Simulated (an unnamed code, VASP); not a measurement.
# Cross-check of ZnO between VASP and the unnamed code, part 2 of 2

Aim: how closely do two programs agree when they are given the same cell, functional and k mesh? The cell is taken from a series of VASP runs on this material, whose earlier steps may have relaxed, scaled or displaced it; both programs get it as it stands.

VASP 6.6.1 and the unnamed code.

So far: The starting structure; VASP: relaxation of cell and atoms, LDA.

## 3. The unnamed code: relaxation of cell and atoms, LDA

Level of this step: the unnamed code beside VASP: Kohn-Sham DFT, plane waves, LDA (unnamed code).

The unnamed code runs on its default PAW (the set named soft_2) files.

The same cell, functional (in two slightly different forms), mesh and smearing now go to the unnamed code, which takes its cutoff from its data sets.

File input.yaml:

```yaml
crystal:
  lattice:
    - [3.1955361836, 0.0, 0.0]
    - [0.0, 5.1652450749, 0.0]
    - [0.0, 0.0, 5.5349785523]
  atoms:
    - { symbol: Zn, position: [0.0, 0.0017569536, 0.9999996765] }
    - { symbol: Zn, position: [0.5, 0.0017569536, 0.4999996765] }
    - { symbol: Zn, position: [0.0, 0.5017569536, 0.3333336565] }
    - { symbol: Zn, position: [0.5, 0.5017569536, 0.8333336565] }
    - { symbol: O, position: [0.0, 0.3802430464, 5.2566e-06] }
    - { symbol: O, position: [0.5, 0.3802430464, 0.5000052566] }
    - { symbol: O, position: [0.0, 0.8802430464, 0.3333280764] }
    - { symbol: O, position: [0.5, 0.8802430464, 0.8333280764] }
hamiltonian:
  xc: lda
  pseudopotentials: { kind: paw }
kpoints:
  mp_grid: { grid: [8, 5, 5] }
scf:
  occupations: { method: gaussian, width: 0.02 }
relax:
  f_tol: 0.01
  max_steps: 60
  cell: { stress_tol: 0.05 }
output:
  forces: true
  stress: true
```

The run is started by

```
dft run input.yaml --threads 4 --pin off --max-ram 9216MiB --backend cpu --events-out ev --progress --plain --runs-dir out
```

Numbers of over 12 decimals in the logs are rounded to 6 here.

Log:

```text
Engine: dft, aarch64-unknown-linux-gnu
Pseudopotentials: kind: paw
Pseudopotential: Zn, paw, valence charge 12, recommended cutoff 420 eV (normal), Zn.paw
Pseudopotential: O, paw, valence charge 6, recommended cutoff 420 eV (normal), O.paw
Functional definition: SPW92
  exchange = slater_x
  correlation = pw_c
Crystal: 8 atoms, lattice volume = 91.359 Å³
Basis set: ecut = 420 eV, 1813 PW (Γ)
Bands: 44, of which v1, the nominal top of the filled ones, is band 36 counted from 1 (35 counted from 0)
Symmetry: 8 space group operations
Space group: Cmc21 (ITA 36), of the structure as read, at distance tolerance 4.5e-5 Å
k-points: 45 of 200 (time reversal used)
Non-local potential: Zn, projectors of the file, l = 0: 2, l = 1: 2, l = 2: 3, l = 3: 1
Non-local potential: O, projectors of the file, l = 0: 2, l = 1: 2, l = 2: 1
PAW form: soft (Blöchl's): semilocal exchange-correlation on the pseudo side does not see the compensation charge
PAW frozen core: Zn, regenerated for the run's functional, and the local potential with it (the file was generated under x = pbe(κ = 0.804, μ = 0.219515), c = pbe(β = 0.066725))
PAW frozen core: O, regenerated for the run's functional, and the local potential with it (the file was generated under x = pbe(κ = 0.804, μ = 0.219515), c = pbe(β = 0.066725))
PAW one-centre angular grid: Zn, 590 points (default); XC on 64 Gauss nodes
PAW one-centre angular grid: O, 110 points (default); XC on 64 Gauss nodes
Initial density: superposition of atomic densities (neutral atoms: chi_scale 0, normalization atom), corrected by the library's trained network
Initial wavefunctions: pseudopotential atomic-orbital guess
Functional: x = slater, c = lda
SCF iter   1: F=—  HF=-15207.947321 eV  |F-HF|=—  |Δ(HF+E_count)|=         —  Δρ=1.85e-2  dr2=2.62e-1  ethr=1.77e-3  ⟨swp⟩=6.3  Hψ=7672  notcnv=0  defer=1
preconditioner: auto → Resta (q_TF=auto, 2.622 Å⁻¹)  ε∞=7.7  [insulator: Δε(μ)=0.614 eV  Ē_g=12.768 eV  σ=0.020 eV  W_gap=1.00  n_scr=34 (ndim 8)  ℏωp=33.0 eV  f_vac=0.030  D(μ)=0.00/eV (n_scr^D=0)  ε∞_Penn≈7.7]
SCF iter   2: F=—  HF=-15207.878497 eV  |F-HF|=—  |Δ(HF+E_count)|=   6.88e-2  Δρ=3.72e-3  dr2=5.21e-3  ethr=3.63e-4  ⟨swp⟩=3.0  Hψ=4196  notcnv=0  defer=126
SCF iter   3: F=—  HF=-15207.877066 eV  |F-HF|=—  |Δ(HF+E_count)|=   1.43e-3  Δρ=2.10e-3  dr2=2.22e-3  ethr=7.24e-6  ⟨swp⟩=1.9  Hψ=2008  notcnv=0  defer=126
SCF iter   4: F=—  HF=-15207.876487 eV  |F-HF|=—  |Δ(HF+E_count)|=   5.79e-4  Δρ=7.23e-4  dr2=2.65e-4  ethr=3.09e-6  ⟨swp⟩=2.1  Hψ=3217  notcnv=0  defer=126
SCF iter   5: F=—  HF=-15207.876332 eV  |F-HF|=—  |Δ(HF+E_count)|=   1.55e-4  Δρ=1.93e-4  dr2=2.54e-5  ethr=3.68e-7  ⟨swp⟩=2.0  Hψ=3294  notcnv=0  defer=126
SCF iter   6: F=—  HF=-15207.876339 eV  |F-HF|=—  |Δ(HF+E_count)|=   6.40e-6  Δρ=2.61e-5  dr2=4.89e-7  ethr=3.53e-8  ⟨swp⟩=3.0  Hψ=3494  notcnv=0  defer=126
SCF iter   7: F=-15207.876339 eV  HF=-15207.876339 eV  |F-HF|=3.77e-8  |Δ(HF+E_count)|=   1.41e-7  Δρ=8.60e-6  dr2=6.68e-8  ethr=1.39e-10  ⟨swp⟩=4.6  Hψ=7291  notcnv=0
SCF 1 converged in 7 iterations: F = -15207.876339 eV  dr2 = 6.68e-8
  greatest PAW one-centre occupation: 0.987 electrons in one spin orbital (limit 2), on the Zn atom at site 1 (counted from 0), in its partial waves of l = 2
relax step   1: F+E_penalty+E_count = -15207.87633868 eV  Δ(F+E_penalty+E_count) = +0.000e0 eV  max|allowed force component| = 1.097e-4 eV/Å  Δτ_max = 0.0000 Å  P = -1.249 GPa  Ω = 91.359 Å³  (7 SCF iters, dr2 threshold 1.00e-7 eV, accepted)
[...]
relax step   2: F+E_penalty+E_count = -15207.88057837 eV  Δ(F+E_penalty+E_count) = -4.240e-3 eV  max|allowed force component| = 1.122e-4 eV/Å  Δτ_max = 0.0001 Å  P = -0.584 GPa  Ω = 90.993 Å³  energy of the carried Pulay correction = +2.145e-3 eV  (5 SCF iters, dr2 threshold 8.00e-7 eV, accepted)
[...]
relax step   3: F+E_penalty+E_count = -15207.88303357 eV  Δ(F+E_penalty+E_count) = -2.455e-3 eV  max|allowed force component| = 1.025e-3 eV/Å  Δτ_max = 0.0000 Å  P = +0.006 GPa  Ω = 90.674 Å³  energy of the carried Pulay correction = +4.022e-3 eV  (5 SCF iters, dr2 threshold 8.00e-7 eV, accepted)
[...]
relax step   4: F+E_penalty+E_count = -15207.87908152 eV  Δ(F+E_penalty+E_count) = +3.952e-3 eV  max|allowed force component| = 1.096e-3 eV/Å  Δτ_max = 0.0000 Å  P = -0.059 GPa  Ω = 90.674 Å³  stress off target by 6.24e-2 GPa  SCF on the basis re-selected at this cell (its energy is not comparable with the rows above)  (7 SCF iters)
[...]
relax step   5: F+E_penalty+E_count = -15207.87925363 eV  Δ(F+E_penalty+E_count) = -1.721e-4 eV  max|allowed force component| = 1.893e-3 eV/Å  Δτ_max = 0.0004 Å  P = -0.007 GPa  Ω = 90.645 Å³  energy of the carried Pulay correction = +1.660e-4 eV  (5 SCF iters, dr2 threshold 9.72e-9 eV, accepted)
[...]
relax step   6: F+E_penalty+E_count = -15207.87911336 eV  Δ(F+E_penalty+E_count) = +1.403e-4 eV  max|allowed force component| = 1.887e-3 eV/Å  Δτ_max = 0.0000 Å  P = -0.009 GPa  Ω = 90.645 Å³  stress off target by 1.85e-2 GPa  SCF on the basis re-selected at this cell (its energy is not comparable with the rows above)  (4 SCF iters)
basis re-selected at this cell: Δ(F+E_penalty+E_count) = +1.403e-4 eV, ΔP = -0.002 GPa vs the last step (what re-selecting the basis moved, of the pressure what is left beyond the Pulay correction that the steps carried, after the strain that the cell walked since its last selection, with what the two solves' SCF thresholds leave and, on support functions, any second-order correction that the steps lacked; it is no m [...]
SCF converged after 4 iterations
Free energy (F): -15207.879113 eV
Harris-Foulkes:  -15207.879113 eV  (|F-HF|=7.28e-12)
Internal energy: -15207.879113 eV  (E = F + TS)
E sigma→0 (E₀):  -15207.879113 eV
Fermi energy:    7.936151 eV
--- Per-component energies (eV) ---
  E_band       = 139.451587
  E_kinetic    = 1224.315711
  E_local      = -7866.342012  (includes V_loc(G=0)·N_el)
  E_nonlocal   = 2688.529686
  E_hartree    = 3221.002001
  E_xc         = -829.366381
  E_vxc        = -583.783292  (∫ρ·V_xc dr)
  E_paw        = -7629.401547  (= ΣΔE_a)
  E_vpaw       = -1765.281386  (= ΣTr[D̂ρ^β])
  E_aug_tail   = 0.008736  (compensation charges beyond the density's cutoff)
  E_ewald      = -6023.241558
  E_core_change = 6.616251  (= ΣΔE_core)
  E_smearing   = -0.000000  (= −TS)
  E_closure    = 0.000000  (closes the sum)
  Σ components = -15207.879113   (vs F -15207.879113, Δ=0.00e0)
--- Forces (eV/Å), atoms counted from 1 ---
  atom   1  Zn    -0.00000000    -0.00190294     0.00006892
  atom   2  Zn    -0.00000000    -0.00190294     0.00006892
  atom   3  Zn     0.00000000    -0.00190294    -0.00006892
  atom   4  Zn     0.00000000    -0.00190294    -0.00006892
  atom   5  O     -0.00000000     0.00187198     0.00006050
  atom   6  O     -0.00000000     0.00187198     0.00006050
  atom   7  O      0.00000000     0.00187198    -0.00006050
  atom   8  O      0.00000000     0.00187198    -0.00006050
  max |Σ_I F_I| component: 1.24e-4 eV/Å
--- Stress (GPa, compression-positive) ---
       -0.018085      -0.000000       0.000000
       -0.000000       0.009525      -0.000000
        0.000000      -0.000000      -0.018510
  P = ⅓ Tr σ = -0.0090 GPa (-0.090 kbar)
--- Relaxed structure (4 steps of the walk, 4 accepted, 2 SCFs on fresh bases) ---
  F+E_penalty+E_count = -15207.87911336 eV   max|allowed force component| = 1.887e-3 eV/Å   (the final SCF, on the basis selected at the relaxed cell)
  cell:  # Å, volume = 90.6454 Å³
    - [3.187109, 0, 9.508003354469866e-19]
    - [0, 5.152489, 0]
    - [1.6468783834235775e-18, 0, 5.519908]
  atoms:
    - { symbol: Zn, position: [0, 0.00181832, 0.999999] }
    - { symbol: Zn, position: [0.500000, 0.00181832, 0.499999] }
    - { symbol: Zn, position: [0, 0.501818, 0.333335] }
    - { symbol: Zn, position: [0.500000, 0.501818, 0.833335] }
    - { symbol: O, position: [0, 0.380182, -1.0051904345345038e-5] }
    - { symbol: O, position: [0.500000, 0.380182, 0.499990] }
    - { symbol: O, position: [0, 0.880182, 0.333343] }
    - { symbol: O, position: [0.500000, 0.880182, 0.833343] }
```

It took 23 s on 4 threads of Arm Neoverse V1, shared host; peak memory 0.45 GiB; 91 s of CPU time.

## 4. Side by side

Known differences besides the potentials themselves: the two LDA forms differ slightly; both relaxations stop at a tolerance, which leaves soft axes loose, and VASP keeps its plane-wave basis; the cutoff is 420 eV in the unnamed code and 520 eV in VASP; VASP's log shows a relativistic correction to its local exchange, the unnamed code's none; the unnamed code adds a Pulay correction to the stress that steers its cell, VASP none. Total energies have different zeros and are not compared.

Both answers:

```csv
quantity,unnamed code,VASP,difference
volume (Å³),90.65,91.36,-0.78 %
"edge a after relaxation, in the typed setting (Å)",3.187,3.196,-0.26 %
"edge b after relaxation, in the typed setting (Å)",5.152,5.165,-0.25 %
"edge c after relaxation, in the typed setting (Å)",5.520,5.535,-0.27 %
```

The walks stopped with -0.01 GPa left in the unnamed code and -0.02 GPa in VASP; each walk ends within a tolerance, so the volume difference is uncertain by about these residues over the bulk modulus, most in soft cells.

## 5. Results

| Quantity | Value |
| --- | --- |
| difference in volume (relaxation of cell and atoms, LDA) | -0.78 % |

In words: The difference in volume is -0.78 % (relaxation of cell and atoms, LDA), within the 1.2 % picked in this series as the mark of a large difference, as far as the stopping tolerances let one tell. How closely two codes agree says nothing of how well the functional describes the real material.

[Lines on the potential files, build, host, timing and source positions are cut from VASP's logs without a mark.]

[Logs are printed without paths, hosts, clocks, repeated set-up lines and the standing remarks that a program may print on its own settings, such as how far it seeks lower states.]

[Hosts, paths, dates, database ids (printed as entryN), source tags and the programs' standing remarks are cut or masked in the printed files.]
